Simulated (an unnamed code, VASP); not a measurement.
# SiGe in two plane-wave programs, part 2 of 4

Aim: how closely do two programs agree when they are given the same cell, functional and k mesh? The cell is generated by rule, not measured, and may not be a known phase. The cell is taken from a series of runs on this material, whose earlier steps may have relaxed, scaled, displaced or heated it; both programs get it as it stands.

VASP 6.6.1 and the unnamed code.

So far: Set-up; VASP: relaxation of cell and atoms, LDA, pair 1.

## Step 2: VASP: relaxation of cell and atoms, LDA, pair 1 (continued)

Level of this step: LDA; plane waves and PAW (Si, Ge_d); invented cell (VASP).

Numbers of over 12 decimals in the logs are rounded to 6 here.

From OUTCAR (step 2):

```text
ion  position               nearest neighbor table
   1  0.000  0.000  0.005-   2 2.35   2 2.35   4 2.38   4 2.38
   2  0.500  0.000  0.245-   1 2.35   1 2.35   3 2.38   3 2.38
   3  0.500  0.500  0.494-   2 2.38   2 2.38   4 2.42   4 2.42
   4  0.000  0.500  0.756-   1 2.38   1 2.38   3 2.42   3 2.42

  LATTYP: Found a simple orthorhombic cell.
 ALAT       =     3.8873370000
 B/A-ratio  =     1.0011370252
 C/A-ratio  =     1.4154798002

 Subroutine GETGRP returns: Found  8 space group operations
 (whereof  4 operations were pure point group operations)

The static configuration has the point symmetry C_2v.
 The point group associated with its full space group is D_2h.

   k-points           NKPTS =    384   k-points in BZ     NKDIM =    384   number of bands    NBANDS=     24

   dimension x,y,z NGX =    28 NGY =   28 NGZ =   40
   dimension x,y,z NGXF=    56 NGYF=   56 NGZF=   80

   ENCUT  =  500.0 eV  36.75 Ry    6.06 a.u.   7.09  7.10 10.03*2*pi/ulx,y,z

   NELECT =      36.0000    total number of electrons

 k-points in reciprocal lattice and weights: Points of the shifted mesh
   0.06250000  0.06250000  0.08333333       0.003
   0.06250000  0.06250000  0.25000000       0.003
   0.06250000  0.06250000  0.41666667       0.003
   0.06250000  0.06250000  0.58333333       0.003
   0.06250000  0.06250000  0.75000000       0.003
   0.06250000  0.06250000  0.91666667       0.003
   0.06250000  0.18750000  0.08333333       0.003
   0.06250000  0.18750000  0.25000000       0.003
   0.06250000  0.18750000  0.41666667       0.003
[...]
0.93750000  0.93750000  0.75000000       0.003
   0.93750000  0.93750000  0.91666667       0.003

 average (electrostatic) potential at core
       1 -85.5871       2 -85.5871       3 -74.4143       4 -74.4143

 E-fermi :   5.6059

 k-point     1 :       0.0625    0.0625    0.0833
  band No.  band energies     occupation
    ...
     14       2.2216      2.00000
     15       2.2834      2.00000
     16       4.4086      2.00000
     17       5.0491      2.00000
     18       5.3239      2.00000
     19       6.3006      0.00000
     20       6.6086      0.00000
     21       7.6950      0.00000
     22       7.9628      0.00000
     23       8.3825      0.00000
    ...

 k-point     2 :       0.0625    0.0625    0.2500
  band No.  band energies     occupation
    ...
     14       2.4074      2.00000
     15       2.5989      2.00000
     16       3.1875      2.00000
     17       4.3155      2.00000
     18       4.9578      2.00000
     19       6.2772      0.00000
     20       7.1368      0.00000
     21       7.9266      0.00000
     22       8.1845      0.00000
     23       9.0221      0.00000
    ...

 k-point     3 :       0.0625    0.0625    0.4167
  band No.  band energies     occupation
    ...
     14       1.8877      2.00000
     15       2.8291      2.00000
     16       3.1607      2.00000
     17       3.5534      2.00000
     18       4.0512      2.00000
     19       6.4854      0.00000
     20       7.1673      0.00000
     21       8.2121      0.00000
     22       8.8906      0.00000
     23      10.2063      0.00000
    ...

  Total       -0.0085852     -0.0059199     -0.0079264      0.0000000      0.0000000      0.0000000
  in kB       -0.1651554     -0.1138821     -0.1524820      0.0000000      0.0000000      0.0000000
  external PRESSURE =      -0.1438398 kB  Pullay stress =       0.0000000 kB

  energy-cutoff  :      500.00
  volume of cell :       83.28
      direct lattice vectors                 reciprocal lattice vectors
     3.887749530  0.000000000  0.000000000     0.257218216  0.000000000  0.000000000
     0.000000000  3.892621799  0.000000000     0.000000000  0.256896265  0.000000000
     0.000000000  0.000000000  5.503330400     0.000000000  0.000000000  0.181708153

 POSITION                                       TOTAL-FORCE (eV/Angst)
 -----------------------------------------------------------------------------------
      0.00000      0.00000      0.02727         0.000000      0.000000      0.000832
      1.94387      0.00000      1.34857         0.000000      0.000000     -0.000832
      1.94387      1.94631      2.72095         0.000000      0.000000     -0.002243
      0.00000      1.94631      4.15821         0.000000      0.000000      0.002243
 -----------------------------------------------------------------------------------
    total drift:                                0.000000      0.000000     -0.000000

  FREE ENERGIE OF THE ION-ELECTRON SYSTEM (eV)
  ---------------------------------------------------
  free  energy   TOTEN  =       -22.2715943597 eV

  energy  without entropy=      -22.2715943597  energy(sigma->0) =      -22.27159436

 reached required accuracy - stopping structural energy minimisation

 total charge
# of ion       s       p       d       tot
------------------------------------------
    1        0.764   0.926   0.000   1.690
    2        0.764   0.926   0.000   1.690
    3        1.129   1.343  10.030  12.502
    4        1.129   1.343  10.030  12.502
--------------------------------------------------
tot          3.787   4.539  20.060  28.385

[... 3 further parts left out ...]
```

## Step 3: unnamed code: relaxation of cell and atoms, LDA, pair 1

The unnamed code runs on its PAW soft_1 files.

The same cell, functional (in two slightly different forms) and mesh now go to the unnamed code, which takes its cutoff from its data sets.

Contents of input.yaml:

```yaml
crystal:
  lattice:
    - [3.8873371006, 0.0, 0.0]
    - [0.0, 3.8917565624, 0.0]
    - [0.0, 0.0, 5.5024470076]
  atoms:
    - { symbol: Si, position: [0.0, 0.0, 0.0049033429] }
    - { symbol: Si, position: [0.5, 0.0, 0.2450966571] }
    - { symbol: Ge, position: [0.5, 0.5, 0.4944946898] }
    - { symbol: Ge, position: [0.0, 0.5, 0.7555053102] }
kpoints:
  mp_grid: { grid: [8, 8, 6], shift: [0.5, 0.5, 0.5] }
hamiltonian:
  xc: lda
  pseudopotentials: { kind: paw, paw: { folder: soft_1 }, xc_functional: pbe }
scf:
  occupations: { method: fixed }
output:
  forces: true
  stress: true
  eigenvalues: true
relax:
  adjacent_minimum: "off"
  f_tol: 0.001
  max_steps: 60
  cell: { stress_tol: 0.01 }
```

Started as:

```bash
> dft run input.yaml --threads 4 --pin off --max-ram 16384MiB --backend cpu --events-out ev --progress --plain --runs-dir out
```

What it wrote:

```text
Engine: dft, aarch64-unknown-linux-gnu
Pseudopotentials: kind: paw
Pseudopotential: Si, paw, valence charge 4, recommended cutoff 420 eV (normal), soft_1/Si.paw
Pseudopotential: Ge, paw, valence charge 14, recommended cutoff 420 eV (normal), soft_1/Ge.paw
Functional definition: SPW92
  exchange = slater_x
  correlation = pw_c
Crystal: 4 atoms, lattice volume = 83.244 Å³
Basis set: ecut = 420 eV, 1659 PW (Γ)
Bands: 22, of which v1, the nominal top of the filled ones, is band 18 counted from 1 (17 counted from 0)
Symmetry: 8 space group operations
Space group: Pmma (ITA 51), of the structure as read, at distance tolerance 4.4e-5 Å
k-points: 48 of 384
Non-local potential: Si, projectors of the file, l = 0: 2, l = 1: 2, l = 2: 1
Non-local potential: Ge, projectors of the file, l = 0: 2, l = 1: 2, l = 2: 3, l = 3: 1
PAW form: soft (Blöchl's): semilocal exchange-correlation on the pseudo side does not see the compensation charge
PAW frozen core: Si, regenerated for the run's functional, and the local potential with it (the file was generated under x = pbe(κ = 0.804, μ = 0.219515), c = pbe(β = 0.066725))
PAW frozen core: Ge, regenerated for the run's functional, and the local potential with it (the file was generated under x = pbe(κ = 0.804, μ = 0.219515), c = pbe(β = 0.066725))
PAW one-centre angular grid: Si, 110 points (default); XC on 64 Gauss nodes
PAW one-centre angular grid: Ge, 590 points (default); XC on 64 Gauss nodes
Initial density: superposition of atomic densities (chi_scale 0.1, normalization cell, long waves kept (reshape's long-wave potential 0.01 eV rms))
Initial wavefunctions: pseudopotential atomic-orbital guess
Functional: x = slater, c = lda
SCF iter   1: F=—  HF=-9649.131212 eV  |F-HF|=—  |Δ(HF+E_count)|=         —  Δρ=4.19e-2  dr2=1.38e0  ethr=3.10e-3  ⟨swp⟩=4.9  Hψ=4502  notcnv=0  defer=91
preconditioner: auto → Resta (q_TF=auto, 2.373 Å⁻¹)  ε∞=2.7  [insulator: Δε(μ)=0.888 eV  Ē_g=18.573 eV  n_scr=20 (ndim 8)  ℏωp=24.4 eV  f_vac=0.000  ε∞_Penn≈2.7]
SCF iter   2: F=—  HF=-9648.843120 eV  |F-HF|=—  |Δ(HF+E_count)|=   2.88e-1  Δρ=2.32e-2  dr2=4.23e-1  ethr=3.10e-3  ⟨swp⟩=2.0  Hψ=1536  notcnv=0  defer=95
SCF iter   3: F=—  HF=-9648.729247 eV  |F-HF|=—  |Δ(HF+E_count)|=   1.14e-1  Δρ=2.21e-3  dr2=6.64e-3  ethr=1.17e-3  ⟨swp⟩=2.1  Hψ=1506  notcnv=0  defer=96
SCF iter   4: F=—  HF=-9648.724956 eV  |F-HF|=—  |Δ(HF+E_count)|=   4.29e-3  Δρ=1.28e-3  dr2=9.75e-4  ethr=1.84e-5  ⟨swp⟩=3.0  Hψ=2100  notcnv=0  defer=96
SCF iter   5: F=—  HF=-9648.724961 eV  |F-HF|=—  |Δ(HF+E_count)|=   5.25e-6  Δρ=4.34e-4  dr2=1.38e-4  ethr=2.71e-6  ⟨swp⟩=2.0  Hψ=2016  notcnv=0  defer=96
SCF iter   6: F=—  HF=-9648.725034 eV  |F-HF|=—  |Δ(HF+E_count)|=   7.29e-5  Δρ=5.28e-5  dr2=2.83e-6  ethr=3.83e-7  ⟨swp⟩=2.3  Hψ=1429  notcnv=0  defer=83
SCF iter   7: F=—  HF=-9648.725036 eV  |F-HF|=—  |Δ(HF+E_count)|=   1.68e-6  Δρ=7.53e-6  dr2=3.98e-8  ethr=2.78e-10  ⟨swp⟩=6.3  Hψ=6053  notcnv=0
SCF iter   8: F=-9648.725036 eV  HF=-9648.725036 eV  |F-HF|=7.46e-10  |Δ(HF+E_count)|=   3.04e-8  Δρ=1.20e-6  dr2=5.96e-10  ethr=1.11e-10  ⟨swp⟩=2.4  Hψ=3515  notcnv=0
SCF 1 converged in 8 iterations: F = -9648.725036 eV  dr2 = 5.96e-10
  greatest PAW one-centre occupation: 0.998 electrons in one spin orbital (limit 2), on the Ge atom at site 3 (counted from 0), in its partial waves of l = 2
relax step   1: F+E_penalty+E_count = -9648.72503601 eV  Δ(F+E_penalty+E_count) = +0.000e0 eV  max|allowed force component| = 8.719e-4 eV/Å  Δτ_max = 0.0000 Å  P = +0.006 GPa  Ω = 83.244 Å³  (8 SCF iters, dr2 threshold 1.00e-7 eV, accepted)
[...]
relax step   2: F+E_penalty+E_count = -9648.72503651 eV  Δ(F+E_penalty+E_count) = -5.023e-7 eV  max|allowed force component| = 1.597e-3 eV/Å  Δτ_max = 0.0002 Å  P = +0.001 GPa  Ω = 83.249 Å³  energy of the carried Pulay correction = -5.753e-7 eV  (3 SCF iters, dr2 threshold 1.51e-9 eV, accepted)
[...]
relax step   3: F+E_penalty+E_count = -9648.72503665 eV  Δ(F+E_penalty+E_count) = -1.383e-7 eV  max|allowed force component| = 3.830e-4 eV/Å  Δτ_max = 0.0001 Å  P = +0.000 GPa  Ω = 83.249 Å³  energy of the carried Pulay correction = -7.079e-7 eV  (4 SCF iters, dr2 threshold 1.59e-10 eV, accepted)
[...]
relax step   4: F+E_penalty+E_count = -9648.72503796 eV  Δ(F+E_penalty+E_count) = -1.316e-6 eV  max|allowed force component| = 3.818e-4 eV/Å  Δτ_max = 0.0000 Å  P = +0.000 GPa  Ω = 83.249 Å³  stress off target by 1.32e-3 GPa  SCF on the basis re-selected at this cell (its energy is not comparable with the rows above)  (6 SCF iters)
basis re-selected at this cell: Δ(F+E_penalty+E_count) = -1.316e-6 eV, ΔP = +0.000 GPa vs the last step (what re-selecting the basis moved, of the pressure what is left beyond the Pulay correction that the steps carried, after the strain that the cell walked since its last selection, with what the two solves' SCF thresholds leave and, on support functions, any second-order correction that the steps lacked; it is no m [...]
SCF converged after 6 iterations
Free energy (F): -9648.725038 eV
Harris-Foulkes:  -9648.725038 eV  (|F-HF|=3.64e-12)
Internal energy: -9648.725038 eV  (E = F + TS)
E sigma→0 (E₀):  -9648.725038 eV
Fermi energy:    7.357962 eV
--- Per-component energies (eV) ---
  E_band       = -308.531469
  E_kinetic    = 269.145202
  E_local      = -5185.990546  (includes V_loc(G=0)·N_el)
  E_nonlocal   = 490.474895
  E_hartree    = 2471.142401
  E_xc         = -255.440790
  E_vxc        = -228.164596  (∫ρ·V_xc dr)
  E_paw        = -4839.817407  (= ΣΔE_a)
  E_vpaw       = -596.281328  (= ΣTr[D̂ρ^β])
  E_aug_tail   = 0.000120  (compensation charges beyond the density's cutoff)
  E_ewald      = -2602.224228
  E_core_change = 3.985315  (= ΣΔE_core)
  E_smearing   = -0.000000  (= −TS)
  E_closure    = -0.000000  (closes the sum)
  Σ components = -9648.725038   (vs F -9648.725038, Δ=0.00e0)
--- Forces (eV/Å), atoms counted from 1 ---
  atom   1  Si    -0.00000000     0.00000000     0.00038177
  atom   2  Si     0.00000000    -0.00000000    -0.00038177
  atom   3  Ge    -0.00000000     0.00000000     0.00029353
  atom   4  Ge     0.00000000    -0.00000000    -0.00029353
  max |Σ_I F_I| component: 5.42e-20 eV/Å
--- Stress (GPa, compression-positive) ---
       -0.001007      -0.000000      -0.000000
       -0.000000       0.001315      -0.000000
       -0.000000      -0.000000       0.000142
  P = ⅓ Tr σ = 0.0002 GPa (0.002 kbar)
--- Band table (eV; the first three rows and the last of 48) ---
  k-point 0: bands = [... 14 lower, 4.3162, 6.4368, 7.0830, 7.3580, 8.3332, 8.6404, 9.7139, 9.9963]
  k-point 1: bands = [... 14 lower, 4.6318, 5.2134, 6.3491, 6.9912, 8.3097, 9.1704, 9.9571, 10.2074]
  k-point 2: bands = [... 14 lower, 4.8620, 5.1938, 5.5865, 6.0841, 8.5184, 9.2007, 10.2411, 10.9147]
  k-point 47: bands = [... 14 lower, 3.1251, 3.3163, 3.9769, 4.1647, 10.1065, 10.9950, 11.2688, 11.9530]
--- Relaxed structure (3 steps of the walk, 3 accepted, 1 SCFs on fresh bases) ---
  F+E_penalty+E_count = -9648.72503796 eV   max|allowed force component| = 3.818e-4 eV/Å   (the final SCF, on the basis selected at the relaxed cell)
  cell:  # Å, volume = 83.2495 Å³
    - [3.886884, 0, 0]
    - [0, 3.892284, 0]
    - [0, 0, 5.502694]
  atoms:
    - { symbol: Si, position: [0, 0, 0.00489127] }
    - { symbol: Si, position: [0.5, 0, 0.245109] }
    - { symbol: Ge, position: [0.5, 0.5, 0.494478] }
    - { symbol: Ge, position: [0, 0.5, 0.755522] }
```

Wall time 7.1 s (4 threads of Arm Neoverse V1, shared host); peak memory 0.41 GiB.

## Step 4: Differences

Known differences besides the potentials themselves: fixed occupations in the unnamed code, narrow Gaussian smearing in VASP; the cutoff is 420 eV in the unnamed code and 500 eV in VASP; VASP's log shows a relativistic correction to its local exchange, the unnamed code's none; the unnamed code adds a Pulay correction to the stress that steers its cell, VASP none. Total energies have different zeros and are not compared.

Compared:

| quantity | unnamed code | VASP | difference |
| --- | --- | --- | --- |
| volume (Å³) | 83.25 | 83.28 | -0.04 % |
| edge a after relaxation, in the typed setting (Å) | 3.887 | 3.888 | -0.02 % |
| edge b after relaxation, in the typed setting (Å) | 3.892 | 3.893 | -0.01 % |
| edge c after relaxation, in the typed setting (Å) | 5.503 | 5.503 | -0.01 % |

[end of part 2 of 4]

[Lines on the potential files, build, host, timing and source positions are cut from VASP's logs without a mark.]

[Logs are printed without paths, hosts, clocks, repeated set-up lines and the standing remarks that a program may print on its own settings, such as how far it seeks lower states.]

[Hosts, paths, dates, database ids (printed as entryN), source tags and the programs' standing remarks are cut or masked in the printed files.]

[VASP runs that did not converge can be left out without a line of their own.]
